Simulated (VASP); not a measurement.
Crystal: NaTaO2.

```
CELL_PARAMETERS angstrom
-2.22500 2.22500 4.80000
2.22500 -2.22500 4.80000
2.22500 2.22500 -4.80000
ATOMIC_POSITIONS crystal
Na 0.75000 0.25000 0.50000
Na 0.00000 0.00000 0.00000
Ta 0.50000 0.50000 0.00000
Ta 0.25000 0.75000 0.50000
O 0.27000 0.27000 0.00000
O 0.73000 0.73000 0.00000
O 0.02000 0.52000 0.50000
O 0.48000 0.98000 0.50000
```

The cell was built by a generator and needn't be a form met in nature.

```yaml
Program: VASP 6.6.1
Task: relaxation of cell and atoms
Functional: PBE
Potentials_or_basis: VASP PAW PBE potentials, release 64 (Na_pv, Ta_pv, O)
Cutoff: 520 eV
k_mesh: 4 × 4 × 4
Occupations: gaussian, width 0.15 eV
Spin: no spin polarisation
```

At the start: pressure -9.1 GPa; volume 11.88 Å³/atom.

Task: Where does the relaxation end?

Result: Over 7 steps the energy falls by 91.1 meV/atom and the volume is 10.69 Å³/atom (-10.1 %); space group I4_1/amd (No. 141, to 0.05 Å).

Step by step:
| step | energy change (eV) | largest force (eV/Å) | pressure (GPa) | volume (Å³) |
| --- | --- | --- | --- | --- |
| 1 | 0.0000 | 0.8643 | -9.13 | 95.05 |
| 2 | -0.3634 | 1.3532 | 5.26 | 86.03 |
| 3 | -0.3639 | 1.3371 | 4.96 | 86.26 |
| 4 | -0.6587 | 0.5962 | 4.18 | 84.67 |
| 5 | -0.7086 | 0.0890 | 3.66 | 83.75 |
| 6 | -0.7192 | 0.0262 | -2.59 | 86.64 |
| 7 | -0.7287 | 0.0160 | 0.03 | 85.49 |

Final structure:
```
Na Ta O
1.0
    -2.18651    2.18651    4.47055
     2.18651   -2.18651    4.47055
     2.18651    2.18651   -4.47055
Na Ta O
2 2 4
Direct
  0.75000 0.25000 0.50000
  0.00000 0.00000 0.00000
  0.50000 0.50000 0.00000
  0.25000 0.75000 0.50000
  0.25253 0.25253 0.00000
  0.74747 0.74747 0.00000
  0.00253 0.50253 0.50000
  0.49747 0.99747 0.50000
```

Caveat: the k mesh is coarse (spacing up to 0.50 Å⁻¹), so the values aren't converged.

The PBE cell relaxation behind this (8 atoms in its input) took 51 s of wall time on 2 MPI ranks of Intel Xeon Platinum 8488C (Sapphire Rapids). The command was `mpirun -np 2 vasp_std > vasp.out`. The host was shared with other jobs.
